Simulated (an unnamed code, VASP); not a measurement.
**Cross-check of ZrPtSe3S (1T-PtSe2 under 1T-ZrSSe, AC) between VASP and the unnamed code**

Aim: how closely do two programs agree when they are given the same cell, functional and k mesh? The cell is taken from a series of runs on this material, whose earlier steps may have relaxed, scaled, displaced or heated it; both programs get it as it stands.

Calculated with the unnamed code; plane waves, with VASP 6.6.1 beside it; PBE with D3(BJ).

## (1) The starting structure

The cell holds 6 atoms: 3 Se, 1 Pt, 1 Zr and 1 S. Cell: a = 3.701 Å, b = 3.701 Å, c = 27.216 Å, α = 90.0°, β = 90.0°, γ = 120.0°. Vacuum lies along c.

## (2) the unnamed code: single point, PBE with D3(BJ)

The unnamed code runs on its default PAW (the set named soft_2) files.

A single point takes one fixed geometry, so differences don't come from the geometry; what else differs is listed under the comparison.

input.yaml reads:

```yaml
crystal:
  lattice:
    - [3.7012255707, 0.0, 0.0]
    - [-1.8506127854, 3.2053553694, 0.0]
    - [0.0, 0.0, 27.2162235878]
  atoms:
    - { symbol: Se, position: [0.6666666667, 0.3333333333, 0.330685114] }
    - { symbol: Pt, position: [0.0, 0.0, 0.3794985099] }
    - { symbol: Se, position: [0.3333333333, 0.6666666667, 0.428138981] }
    - { symbol: Se, position: [0.3333333333, 0.6666666667, 0.5573802742] }
    - { symbol: Zr, position: [0.6666666667, 0.3333333333, 0.6177449121] }
    - { symbol: S, position: [0.0, 0.0, 0.669314886] }
kpoints:
  mp_grid: { grid: [12, 12, 1] }
  band_path:
    path: [[0, 0, 0], [0.5, 0, 0], [0.33333333, 0.33333333, 0], [0, 0, 0]]
    npoints: 16
hamiltonian:
  xc: pbe
  dispersion: d3bj
scf:
  occupations: { method: fermi_dirac, width: 0.02585 }
  convergence: { dr2_threshold: 1.0e-10 }
efield:
  axis: 3
  dipole_correction: true
  ramp_position: 0.97
  ramp_width: 0.06
  amplitude: 0
output:
  dos: { projected: true, e_range: [-6, 5] }
  write_potential: true
  write_density: true
  volumetric_format: npy
  elf: true
```

The run is started by

```console
> dft run input.yaml --threads 2 --pin off --max-ram 3072MiB --backend cpu --events-out ev --progress --plain --runs-dir out
```

Numbers of over 12 decimals in the logs are rounded to 6 here.

Output:

```text
Engine: dft, x86_64-unknown-linux-gnu
Pseudopotentials: kind: paw
Pseudopotential: Se, paw, valence charge 16, recommended cutoff 420 eV (normal), Se.paw
Pseudopotential: Pt, paw, valence charge 18, recommended cutoff 420 eV (normal), Pt.paw
Pseudopotential: Zr, paw, valence charge 12, recommended cutoff 420 eV (normal), Zr.paw
Pseudopotential: S, paw, valence charge 6, recommended cutoff 420 eV (normal), S.paw
Functional definition: PBE
  parameter kappa = 0.804
  parameter beta = 0.066725
  exchange = pbe_x(kappa = kappa, mu = beta*pi^2/3)
  correlation = pbe_c(beta = beta)
Crystal: 6 atoms, lattice volume = 322.886 Å³
Basis set: ecut = 420 eV, 6355 PW (Γ)
Bands: 51, of which v1, the nominal top of the filled ones, is band 42 counted from 1 (41 counted from 0)
Symmetry: 6 space group operations
Space group: P3m1 (ITA 156), of the structure as read, at distance tolerance 6.9e-5 Å
k-points: 19 of 144 (time reversal used)
Non-local potential: Se, projectors of the file, l = 0: 2, l = 1: 2, l = 2: 3, l = 3: 1
Non-local potential: Pt, projectors of the file, l = 0: 3, l = 1: 2, l = 2: 2, l = 3: 1
Non-local potential: Zr, projectors of the file, l = 0: 3, l = 1: 2, l = 2: 2, l = 3: 2
Non-local potential: S, projectors of the file, l = 0: 2, l = 1: 2, l = 2: 2
PAW form: soft (Blöchl's): semilocal exchange-correlation on the pseudo side does not see the compensation charge
PAW one-centre angular grid: Se, 590 points (default); XC on 64 Gauss nodes
PAW one-centre angular grid: Pt, 590 points (default); XC on 64 Gauss nodes
PAW one-centre angular grid: Zr, 590 points (default); XC on 64 Gauss nodes
PAW one-centre angular grid: S, 110 points (default); XC on 64 Gauss nodes
Initial density: superposition of atomic densities (neutral atoms: chi_scale 0, normalization atom), corrected by the library's trained network
Initial wavefunctions: pseudopotential atomic-orbital guess
Functional: x = pbe(κ = 0.804, μ = 0.219515), c = pbe(β = 0.066725)
SCF iter   1: F=—  HF=-34023.601968 eV  |F-HF|=—  |Δ(HF+E_count)|=         —  Δρ=1.54e-3  dr2=4.06e-2  ethr=1.77e-3  p=-0.038 e·Å  D=-2.12e-2 V/Å  ΔV_dip=0.58 eV  dr2_dipole=1.83e-2  V_vac-E_F(+/−)=5.48/4.91 eV  ⟨swp⟩=7.8  Hψ=3786  notcnv=0  defer=2
efield: sawtooth ramp at fractional position 0.9700 (set: `efield.ramp_position`, or a place that a band, a saddle search or an elastic batch's reference lends), width 0.0600; the density the first Hamiltonian is built on has a dipole p = -0.038 e·Å; the dipole correction subtracts the counter field D = -2.12e-2 V/Å, which shifts the + side's vacuum level by +0.58 eV against the − side's; the planar-averaged density in the ramp window peaks in size at 1.2e-5 e/Å³
preconditioner: auto → Resta (q_TF=auto, 2.180 Å⁻¹)  ε∞=3.3  [insulator: Δε(μ)=0.651 eV  Ē_g=8.438 eV  σ=0.026 eV  W_gap=1.00  n_scr=72 (ndim 8)  ℏωp=12.7 eV  f_vac=0.564  D(μ)=0.00/eV (n_scr^D=0)  ε∞_Penn≈3.3  vacuum switching on, ρ_ref=5.2e-3 e/Å³]
SCF iter   2: F=—  HF=-34023.599514 eV  |F-HF|=—  |Δ(HF+E_count)|=   2.45e-3  Δρ=1.68e-3  dr2=5.42e-2  ethr=4.83e-5  p=0.002 e·Å  D=1.07e-3 V/Å  ΔV_dip=-0.03 eV  dr2_dipole=1.55e-2  V_vac-E_F(+/−)=5.37/5.40 eV  ⟨swp⟩=2.8  Hψ=1556  notcnv=0  defer=70
SCF iter   3: F=—  HF=-34023.594613 eV  |F-HF|=—  |Δ(HF+E_count)|=   4.90e-3  Δρ=5.84e-4  dr2=5.62e-3  ethr=4.83e-5  p=-0.017 e·Å  D=-9.78e-3 V/Å  ΔV_dip=0.27 eV  dr2_dipole=1.41e-3  V_vac-E_F(+/−)=5.46/5.20 eV  ⟨swp⟩=2.3  Hψ=1220  notcnv=0  defer=70
SCF iter   4: F=—  HF=-34023.594416 eV  |F-HF|=—  |Δ(HF+E_count)|=   1.97e-4  Δρ=3.60e-4  dr2=1.92e-3  ethr=6.69e-6  p=-0.013 e·Å  D=-7.02e-3 V/Å  ΔV_dip=0.19 eV  dr2_dipole=5.97e-5  V_vac-E_F(+/−)=5.47/5.27 eV  ⟨swp⟩=2.0  Hψ=1241  notcnv=0  defer=70
SCF iter   5: F=—  HF=-34023.594313 eV  |F-HF|=—  |Δ(HF+E_count)|=   1.03e-4  Δρ=1.20e-4  dr2=7.80e-5  ethr=2.29e-6  p=-0.010 e·Å  D=-5.56e-3 V/Å  ΔV_dip=0.15 eV  dr2_dipole=4.28e-6  V_vac-E_F(+/−)=5.44/5.29 eV  ⟨swp⟩=2.0  Hψ=1230  notcnv=0  defer=70
SCF iter   6: F=—  HF=-34023.594350 eV  |F-HF|=—  |Δ(HF+E_count)|=   3.68e-5  Δρ=7.29e-5  dr2=3.12e-5  ethr=9.29e-8  p=-0.010 e·Å  D=-5.86e-3 V/Å  ΔV_dip=0.16 eV  dr2_dipole=7.86e-7  V_vac-E_F(+/−)=5.45/5.29 eV  ⟨swp⟩=2.1  Hψ=1236  notcnv=0  defer=70
SCF iter   7: F=—  HF=-34023.594349 eV  |F-HF|=—  |Δ(HF+E_count)|=   5.48e-7  Δρ=2.65e-5  dr2=3.28e-6  ethr=3.71e-8  p=-0.010 e·Å  D=-5.83e-3 V/Å  ΔV_dip=0.16 eV  dr2_dipole=3.38e-9  V_vac-E_F(+/−)=5.45/5.29 eV  ⟨swp⟩=2.0  Hψ=1196  notcnv=0  defer=70
SCF iter   8: F=—  HF=-34023.594521 eV  |F-HF|=—  |Δ(HF+E_count)|=   1.71e-4  Δρ=9.37e-6  dr2=2.72e-7  ethr=3.91e-9  p=-0.010 e·Å  D=-5.87e-3 V/Å  ΔV_dip=0.16 eV  dr2_dipole=4.81e-9  V_vac-E_F(+/−)=5.45/5.29 eV  ⟨swp⟩=2.0  Hψ=1228  notcnv=0  defer=70
SCF iter   9: F=—  HF=-34023.594521 eV  |F-HF|=—  |Δ(HF+E_count)|=   4.30e-7  Δρ=2.65e-6  dr2=3.21e-8  ethr=3.24e-10  p=-0.011 e·Å  D=-5.89e-3 V/Å  ΔV_dip=0.16 eV  dr2_dipole=4.42e-13  V_vac-E_F(+/−)=5.45/5.29 eV  ⟨swp⟩=2.0  Hψ=1260  notcnv=0  defer=70
SCF iter  10: F=—  HF=-34023.594521 eV  |F-HF|=—  |Δ(HF+E_count)|=   2.68e-8  Δρ=9.45e-7  dr2=6.66e-9  ethr=3.83e-11  p=-0.011 e·Å  D=-5.89e-3 V/Å  ΔV_dip=0.16 eV  dr2_dipole=1.53e-10  V_vac-E_F(+/−)=5.45/5.29 eV  ⟨swp⟩=2.0  Hψ=1600  notcnv=0  defer=70
SCF iter  11: F=—  HF=-34023.594521 eV  |F-HF|=—  |Δ(HF+E_count)|=   1.51e-9  Δρ=3.68e-7  dr2=1.07e-9  ethr=7.93e-12  p=-0.011 e·Å  D=-5.89e-3 V/Å  ΔV_dip=0.16 eV  dr2_dipole=1.14e-10  V_vac-E_F(+/−)=5.45/5.29 eV  ⟨swp⟩=2.1  Hψ=1258  notcnv=0  defer=70
SCF iter  12: F=—  HF=-34023.594521 eV  |F-HF|=—  |Δ(HF+E_count)|=  4.87e-10  Δρ=1.56e-7  dr2=1.34e-10  ethr=1.28e-12  p=-0.011 e·Å  D=-5.89e-3 V/Å  ΔV_dip=0.16 eV  dr2_dipole=2.93e-12  V_vac-E_F(+/−)=5.45/5.29 eV  ⟨swp⟩=2.0  Hψ=1243  notcnv=0  defer=70
SCF iter  13: F=—  HF=-34023.594521 eV  |F-HF|=—  |Δ(HF+E_count)|=  2.55e-10  Δρ=1.20e-7  dr2=2.64e-10  ethr=1.00e-12  p=-0.011 e·Å  D=-5.89e-3 V/Å  ΔV_dip=0.16 eV  dr2_dipole=9.70e-12  V_vac-E_F(+/−)=5.45/5.29 eV  ⟨swp⟩=12.1  Hψ=2840  notcnv=0
SCF iter  14: F=-34023.594521 eV  HF=-34023.594521 eV  |F-HF|=1.46e-11  |Δ(HF+E_count)|=  6.55e-11  Δρ=4.30e-8  dr2=2.53e-11  ethr=1.00e-12  p=-0.011 e·Å  D=-5.89e-3 V/Å  ΔV_dip=0.16 eV  dr2_dipole=6.64e-13  V_vac-E_F(+/−)=5.45/5.29 eV  ⟨swp⟩=1.0  Hψ=1967  notcnv=0
SCF 1 converged in 14 iterations: F = -34023.594521 eV  dr2 = 2.53e-11
  greatest PAW one-centre occupation: 1.000 electrons in one spin orbital (limit 2), on the Pt atom at site 1 (counted from 0), in its partial waves of l = 0
NSCF: frozen V_eff on 49 k-points
efield: sawtooth ramp at fractional position 0.9700 (kept from the solve that this one continues, or follows in the run), width 0.0600; the density the first Hamiltonian is built on has a dipole p = -0.011 e·Å; the dipole correction subtracts the counter field D = -5.89e-3 V/Å, which shifts the + side's vacuum level by +0.16 eV against the − side's; the planar-averaged density in the ramp window peaks in size at 5.9e-6 e/Å³
WARN: The output density's exchange-correlation potential varies sharply where the density is thin. Do not read a vacuum level from v_tot or v_xc, or from such a field of the output density. On a cell that repeats whose density bears no net charge and no dipole along the vacuum's axis use v_es (v_loc + v_h of the components); under efield.dipole_correction with no amplitude use v_es + v_field, which holds any externa [...]
SCF converged after 14 iterations
Free energy (F): -34023.594521 eV
Harris-Foulkes:  -34023.594521 eV  (|F-HF|=1.46e-11)
Internal energy: -34023.594520 eV  (E = F + TS)
E sigma→0 (E₀):  -34023.594520 eV
Entropy (-TS):   -0.000001 eV (-0.000 meV/atom)
Fermi energy:    1.110142 eV
Dipole field:    D = -0.005895 V/Å  (p = -0.010519 e·Å, saw-weighted, corrected)
Work function:   Φ+ = 5.4549 eV   Φ− = 5.2945 eV
Levels:          The Fermi level and band energies are counted from a zero that moves with the ramp; work functions are not
--- Per-component energies (eV) ---
  E_band       = -2308.662614
  E_kinetic    = 1432.443175
  E_local      = -100486.289792  (includes V_loc(G=0)·N_el)
  E_nonlocal   = -1480.634495
  E_hartree    = 49410.373232
  E_xc         = -834.113122
  E_vxc        = -876.805781  (∫ρ·V_xc dr)
  E_paw        = -18742.238045  (= ΣΔE_a)
  E_vpaw       = 282.308410  (= ΣTr[D̂ρ^β])
  E_aug_tail   = -0.001536  (compensation charges beyond the density's cutoff)
  E_efield     = 0.000031  (sawtooth field / dipole correction)
  E_vefield    = -0.430053  (∫n·V_field dr)
  E_ewald      = 36678.794942
  E_disp       = -1.928909  (pairwise vdW)
  E_smearing   = -0.000001  (= −TS)
  E_closure    = 0.000000  (closes the sum)
  Σ components = -34023.594521   (vs F -34023.594521, Δ=0.00e0)
--- Band table (eV; the first three rows and the last of 19) ---
  k-point 0: bands = [... 38 lower, 0.6920, 0.6920, 0.7765, 0.7765, 2.0032, 2.0032, 2.7851, 3.7138, ... 5 higher]
  k-point 1: bands = [... 38 lower, 0.4763, 0.4805, 0.7541, 0.7554, 2.0787, 2.2764, 2.9288, 3.2143, ... 5 higher]
  k-point 2: bands = [... 38 lower, 0.0944, 0.5073, 0.6831, 0.7928, 1.9832, 2.3837, 2.7552, 3.2366, ... 5 higher]
  k-point 18: bands = [... 38 lower, -1.3810, -1.2605, -0.2344, -0.1575, 2.4979, 2.5184, 2.7780, 3.3071, ... 5 higher]
```

Run time: 82 s. Hardware: 2 threads of Intel Xeon at 2.50GHz (Skylake/Cascade Lake), shared host; peak memory 0.91 GiB.

## (3) VASP: single point, PBE with D3(BJ)

The same cell, functional, mesh and smearing now go to VASP, with its own data sets.

Lines of VASP's logs that name or quote its potential files are left out.

INCAR reads:

```
SYSTEM = ZrPtSe3S
PREC = Accurate
ENCUT = 400
EDIFF = 1E-06
NELM = 120
ISMEAR = -1
SIGMA = 0.02585
LREAL = .FALSE.
ALGO = Normal
GGA = PE
IVDW = 12
NBANDS = 29
LASPH = .TRUE.
LORBIT = 11
LWAVE = .FALSE.
LCHARG = .FALSE.
ISIF = 2
LDIPOL = .TRUE.
IDIPOL = 3
DIPOL = 0.5 0.5 0.496
LVHAR = .TRUE.
GGA_COMPAT = .FALSE.
EFERMI = MIDGAP
NELMDL = -8
KPAR = 2
```

POSCAR reads:

```
ZrPtSe3S
1.0
    3.7012255707      0.0000000000      0.0000000000
   -1.8506127854      3.2053553694      0.0000000000
    0.0000000000      0.0000000000     27.2162235878
Se Pt Zr S
3 1 1 1
Direct
    0.6666666667      0.3333333333      0.3306851140
    0.3333333333      0.6666666667      0.4281389810
    0.3333333333      0.6666666667      0.5573802742
    0.0000000000      0.0000000000      0.3794985099
    0.6666666667      0.3333333333      0.6177449121
    0.0000000000      0.0000000000      0.6693148860
```

KPOINTS reads:

```
Automatic mesh
0
Gamma
12 12 1
0 0 0
```

The projector-augmented-wave data sets are Se, Pt, Zr_sv and S (PBE family, release 64).

The run is started by

```console
> mpirun -np 2 vasp_std
```

Output:

```text
[banner, memory and clock lines left out]
running    2 mpi-ranks, on    1 nodes
 distrk:  each k-point on    1 cores,    2 groups
 distr:  one band on    1 cores,    1 groups

 POSCAR found type information on POSCAR SePtZrS
 POSCAR found :  4 types and       6 ions
 LDA part: xc-table for (Slater+PW92), standard interpolation
 POSCAR, INCAR and KPOINTS ok, starting setup
 FFT: planning ... GRIDC
 FFT: planning ... GRID_SOFT
 FFT: planning ... GRID
 WAVECAR not read
 entering main loop
       N       E                     dE             d eps       ncg     rms          rms(c)
DAV:   1     0.337523640715E+03    0.33752E+03   -0.16874E+04  1206   0.104E+03
DAV:   2    -0.116891701444E+01   -0.33869E+03   -0.32993E+03  1492   0.256E+02
DAV:   3    -0.357453596909E+02   -0.34576E+02   -0.33982E+02  1623   0.807E+01
DAV:   4    -0.373724670561E+02   -0.16271E+01   -0.16186E+01  1780   0.158E+01
DAV:   5    -0.374597862750E+02   -0.87319E-01   -0.87300E-01  1589   0.212E+00
DAV:   6    -0.374608742410E+02   -0.10880E-02   -0.10879E-02  1540   0.335E-01
DAV:   7    -0.374609054711E+02   -0.31230E-04   -0.31230E-04  1709   0.512E-02
DAV:   8    -0.374609063255E+02   -0.85447E-06   -0.85451E-06  1396   0.931E-03    0.193E+01
DAV:   9    -0.350204118394E+02    0.24405E+01   -0.10589E+01  1177   0.212E+01    0.981E+00
DAV:  10    -0.348488126632E+02    0.17160E+00   -0.24326E+00  1326   0.109E+01    0.425E+00
DAV:  11    -0.347572904046E+02    0.91522E-01   -0.41059E-01  1341   0.493E+00    0.142E+00
DAV:  12    -0.347605926426E+02   -0.33022E-02   -0.60024E-02  1257   0.136E+00    0.536E-01
DAV:  13    -0.347586252718E+02    0.19674E-02   -0.91312E-03  1278   0.712E-01    0.216E-01
DAV:  14    -0.347586368465E+02   -0.11575E-04   -0.14607E-03  1346   0.183E-01    0.902E-02
[...]
DAV:  21    -0.347588412678E+02   -0.34289E-04   -0.42287E-06  1070   0.748E-03    0.181E-03
DAV:  22    -0.347588494974E+02   -0.82296E-05   -0.84509E-07   974   0.276E-03    0.141E-03
DAV:  23    -0.347588639189E+02   -0.14422E-04   -0.68432E-07   878   0.258E-03    0.859E-04
DAV:  24    -0.347588712124E+02   -0.72935E-05   -0.29433E-07   807   0.162E-03    0.893E-04
DAV:  25    -0.347588776167E+02   -0.64043E-05   -0.19087E-07   739   0.121E-03    0.318E-04
DAV:  26    -0.347588810013E+02   -0.33846E-05   -0.19212E-07   796   0.115E-03    0.263E-04
DAV:  27    -0.347588825368E+02   -0.15355E-05   -0.58254E-08   761   0.752E-04    0.157E-04
DAV:  28    -0.347588833285E+02   -0.79169E-06   -0.43621E-08   716   0.504E-04
   1 F= -.36687536E+02 E0= -.36687536E+02  d E =-.110511E-05
```

OUTCAR, selected parts (step 3):

```text
ion  position               nearest neighbor table
   1  0.667  0.333  0.331-   4 2.52   4 2.52   4 2.52
   2  0.333  0.667  0.428-   4 2.51   4 2.51   4 2.51
   3  0.333  0.667  0.557-   5 2.70   5 2.70   5 2.70
   4  0.000  0.000  0.379-   2 2.51   2 2.51   2 2.51   1 2.52   1 2.52   1 2.52
   5  0.667  0.333  0.618-   6 2.56   6 2.56   6 2.56   3 2.70   3 2.70   3 2.70
   6  0.000  0.000  0.669-   5 2.56   5 2.56   5 2.56

  LATTYP: Found a hexagonal cell.
 ALAT       =     3.7012255707
 C/A-ratio  =     7.3533004320

 Subroutine GETGRP returns: Found  6 space group operations
 (whereof  6 operations were pure point group operations)

The static configuration has the point symmetry C_3v.

 Found     19 irreducible k-points:

   k-points           NKPTS =     19   k-points in BZ     NKDIM =     19   number of bands    NBANDS=     29

   dimension x,y,z NGX =    24 NGY =   24 NGZ =  180
   dimension x,y,z NGXF=    48 NGYF=   48 NGZF=  360

   ENCUT  =  400.0 eV  29.40 Ry    5.42 a.u.   6.04  6.04 44.38*2*pi/ulx,y,z

   NELECT =      46.0000    total number of electrons

 k-points in reciprocal lattice and weights: Automatic mesh
   0.00000000  0.00000000  0.00000000       0.007
   0.08333333  0.00000000  0.00000000       0.042
   0.16666667  0.00000000  0.00000000       0.042
   0.25000000  0.00000000  0.00000000       0.042
   0.33333333  0.00000000  0.00000000       0.042
   0.41666667  0.00000000  0.00000000       0.042
   0.50000000  0.00000000  0.00000000       0.021
   0.08333333  0.08333333  0.00000000       0.042
   0.16666667  0.08333333  0.00000000       0.083
[...]
0.33333333  0.25000000  0.00000000       0.083
   0.33333333  0.33333333  0.00000000       0.014

 dipolmoment           0.000000      0.000000      0.009730 electrons x Angstroem

 average (electrostatic) potential at core
       1 -59.4053       2 -59.4308       3 -58.6871       4 -75.4602       5 -85.5501
       6 -92.2083

 E-fermi :  -0.9539

 k-point     1 :       0.0000    0.0000    0.0000
  band No.  band energies     occupation
    ...
     19      -1.6560      2.00000
     20      -1.3705      2.00000
     21      -1.3705      2.00000
     22      -1.2862      1.99999
     23      -1.2862      1.99999
     24      -0.0582      0.00000
     25      -0.0582      0.00000
     26       0.7211      0.00000
     27       1.6456      0.00000
     28       1.6456      0.00000
    ...

 k-point     2 :       0.0833    0.0000    0.0000
  band No.  band energies     occupation
    ...
     19      -1.8856      2.00000
     20      -1.5874      2.00000
     21      -1.5822      2.00000
     22      -1.3100      2.00000
     23      -1.3077      2.00000
     24       0.0171      0.00000
     25       0.2153      0.00000
     26       0.8656      0.00000
     27       1.1459      0.00000
     28       1.5310      0.00000
    ...

 k-point     3 :       0.1667    0.0000    0.0000
  band No.  band energies     occupation
    ...
     19      -2.3221      2.00000
     20      -1.9685      2.00000
     21      -1.5585      2.00000
     22      -1.3811      2.00000
     23      -1.2703      1.99999
     24      -0.0793      0.00000
     25       0.3132      0.00000
     26       0.6946      0.00000
     27       1.1744      0.00000
     28       1.3241      0.00000
    ...

 Edisp (eV)   -1.92865

  Total      -0.03449    -0.03449    -0.05320     0.00000     0.00000     0.00000
  in kB      -0.17115    -0.17115    -0.26399     0.00000     0.00000     0.00000
  external pressure =       -0.20 kB  Pullay stress =        0.00 kB

  energy-cutoff  :      400.00
  volume of cell :      322.89
      direct lattice vectors                 reciprocal lattice vectors
     3.701225571  0.000000000  0.000000000     0.270180777  0.155988944  0.000000000
    -1.850612785  3.205355369  0.000000000     0.000000000  0.311977888  0.000000000
     0.000000000  0.000000000 27.216223588     0.000000000  0.000000000  0.036742790

 POSITION                                       TOTAL-FORCE (eV/Angst)
 -----------------------------------------------------------------------------------
      1.85061      1.06845      9.00000         0.000000     -0.000000      0.002530
     -0.00000      2.13690     11.65233        -0.000000      0.000000      0.001059
     -0.00000      2.13690     15.16979        -0.000000      0.000000     -0.018446
      0.00000      0.00000     10.32852        -0.000000      0.000000     -0.000729
      1.85061      1.06845     16.81268        -0.000000      0.000000      0.004901
      0.00000      0.00000     18.21622         0.000000      0.000000      0.010685
 -----------------------------------------------------------------------------------
    total drift:                               -0.000000      0.000000     -0.000028

  FREE ENERGIE OF THE ION-ELECTRON SYSTEM (eV)
  ---------------------------------------------------
  free  energy   TOTEN  =       -36.6875363506 eV

  energy  without entropy=      -36.6875352455  energy(sigma->0) =      -36.68753580

 vacuum level on the upper side and lower side of the slab         4.492         4.343

 total charge
# of ion       s       p       d       tot
------------------------------------------
    1        1.477   2.251   0.057   3.785
    2        1.480   2.248   0.058   3.787
    3        1.466   2.397   0.029   3.892
    4        0.678   0.701   8.000   9.379
    5        2.171   6.016   1.459   9.646
    6        1.343   2.418   0.000   3.761
--------------------------------------------------
tot          8.615  16.032   9.603  34.250

[... 3 further parts left out ...]
```

## (4) Side by side

Known differences besides the potentials themselves: the data sets hold 84 valence electrons in the unnamed code (on its default PAW (the set named soft_2) files) and 46 in VASP; the cutoff is 420 eV in the unnamed code and 400 eV in VASP. Total energies have different zeros and are not compared.

Both answers:

```
              quantity  unnamed  VASP  difference
gap on the k mesh (eV)   0.587  0.585      +0.002
```

A gap on the mesh is an upper bound, since the band edges may lie between its points; neither run holds spin-orbit coupling, which can move the band edges of a compound of Pt. Where the cell holds vacuum, a pressure given here is an average over it and none of the material.

## (5) What came out

| Item | Value |
| --- | --- |
| difference in gap on the k mesh (single point, PBE with D3(BJ)) | 0.0019 eV |

In words: The difference in gap on the k mesh is 0.0019 eV (single point, PBE with D3(BJ)), within the 0.08 eV picked in this series as the mark of a large difference. The data sets hold unlike numbers of valence electrons (84 in the unnamed code and 46 in VASP), so part of the differences may come from the potentials. How closely two codes agree says nothing of how well the functional describes the real material.

[Lines on the potential files, build, host, timing and source positions are cut from VASP's logs without a mark.]

[Logs are printed without paths, hosts, clocks, repeated set-up lines and the standing remarks that a program may print on its own settings, such as how far it seeks lower states.]

[Hosts, paths, dates, database ids (printed as entryN), source tags and the programs' standing remarks are cut or masked in the printed files.]

[VASP runs that did not converge can be left out without a line of their own.]
